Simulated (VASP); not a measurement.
Output of a VASP run:

OSZICAR:
```
       N       E                     dE             d eps       ncg     rms          rms(c)
DAV:   1     0.386384010673E+02    0.38638E+02   -0.62351E+03   580   0.130E+03
DAV:   2    -0.499899415516E+01   -0.43637E+02   -0.42089E+02   708   0.205E+02
DAV:   3    -0.110557003101E+02   -0.60567E+01   -0.60403E+01  1028   0.558E+01
DAV:   4    -0.112512392325E+02   -0.19554E+00   -0.19533E+00   832   0.120E+01
DAV:   5    -0.112535997814E+02   -0.23605E-02   -0.23603E-02   882   0.134E+00    0.282E+00
DAV:   6    -0.110868588728E+02    0.16674E+00   -0.28368E-01   646   0.239E+00    0.180E+00
DAV:   7    -0.110711864424E+02    0.15672E-01   -0.15097E-01   750   0.193E+00    0.735E-01
DAV:   8    -0.110780563712E+02   -0.68699E-02   -0.21309E-02   734   0.102E+00    0.203E-01
DAV:   9    -0.110781478295E+02   -0.91458E-04   -0.14688E-03   788   0.219E-01    0.817E-02
DAV:  10    -0.110783738273E+02   -0.22600E-03   -0.50082E-04   626   0.143E-01    0.346E-02
DAV:  11    -0.110783771039E+02   -0.32766E-05   -0.21437E-05   824   0.388E-02    0.112E-02
DAV:  12    -0.110783814126E+02   -0.43088E-05   -0.52340E-06   632   0.169E-02    0.867E-03
DAV:  13    -0.110783819398E+02   -0.52713E-06   -0.54120E-07   812   0.527E-03    0.170E-03
DAV:  14    -0.110783817340E+02    0.20573E-06   -0.13232E-07   580   0.255E-03    0.505E-04
DAV:  15    -0.110783817214E+02    0.12614E-07   -0.16677E-08   316   0.119E-03
   1 F= -.11078382E+02 E0= -.11078382E+02  d E =-.449715E-20
```

**OUTCAR**
```
------------------------ aborting loop because EDIFF is reached ----------------------------------------
  FORCE on cell =-STRESS in cart. coord.  units (eV):
  Direction    XX          YY          ZZ          XY          YZ          ZX
  --------------------------------------------------------------------------------------
  Total        1.1401399      1.1401399      1.1401399      0.0000000      0.0000000      0.0000000
  in kB       37.0094928     37.0094928     37.0094928      0.0000000      0.0000000      0.0000000
  external PRESSURE =      37.0094928 kB  Pullay stress =       0.0000000 kB
  volume of cell :       49.36
      direct lattice vectors                 reciprocal lattice vectors
     0.000000000  2.911444649  2.911444649    -0.171736049  0.171736049  0.171736049
     2.911444649  0.000000000  2.911444649     0.171736049 -0.171736049  0.171736049
     2.911444649  2.911444649  0.000000000     0.171736049  0.171736049 -0.171736049
 POSITION                                       TOTAL-FORCE (eV/Angst)
 -----------------------------------------------------------------------------------
      1.45572      1.45572      1.45572        -0.000000     -0.000000     -0.000000
      4.36717      4.36717      4.36717        -0.000000      0.000000      0.000000
      0.00000      0.00000      0.00000         0.000000     -0.000000     -0.000000
 -----------------------------------------------------------------------------------
    total drift:                                0.000000      0.000000      0.000000
  FREE ENERGIE OF THE ION-ELECTRON SYSTEM (eV)
  ---------------------------------------------------
  free  energy   TOTEN  =       -11.0783817214 eV

  energy  without entropy=      -11.0783817214  energy(sigma->0) =      -11.07838172
```
(Selected blocks of OUTCAR.)

**POSCAR**
```
Li2Se
1
    0.0000000000     2.9114446491     2.9114446491
    2.9114446491     0.0000000000     2.9114446491
    2.9114446491     2.9114446491     0.0000000000
Li Se
2 1
Direct
  0.2500000000   0.2500000000   0.2500000000
  0.7500000000   0.7500000000   0.7500000000
  0.0000000000   1.0000000000   0.0000000000
```

Q: Reconstruct the remaining input files.

A: This is not unique; one that fits is the input of the run itself, PBE GGA, plane waves, VASP's PBE PAW potentials (set 64).

### KPOINTS
```
K-points
0
Gamma
 8 8 8
0 0 0
```

**INCAR**
```
SYSTEM  =  Li2Se
PREC  =  Accurate; ENCUT  =  600; LREAL  =  .False.
LASPH  =  .True.
EDIFF  =  1E-7; NELM  =  100; ALGO  =  Normal
LMAXMIX  =  4
ISMEAR  =  0; SIGMA  =  0.05
GGA  =  PE
ISIF  =  2
LWAVE  =  .False.; LCHARG  =  .False.
```

POTCAR, in this order: Li_sv Se (PBE.64 set). Program: vasp_std.

The compound is Li2Se in the antifluorite structure. This cell was strained or had an atom moved on purpose.
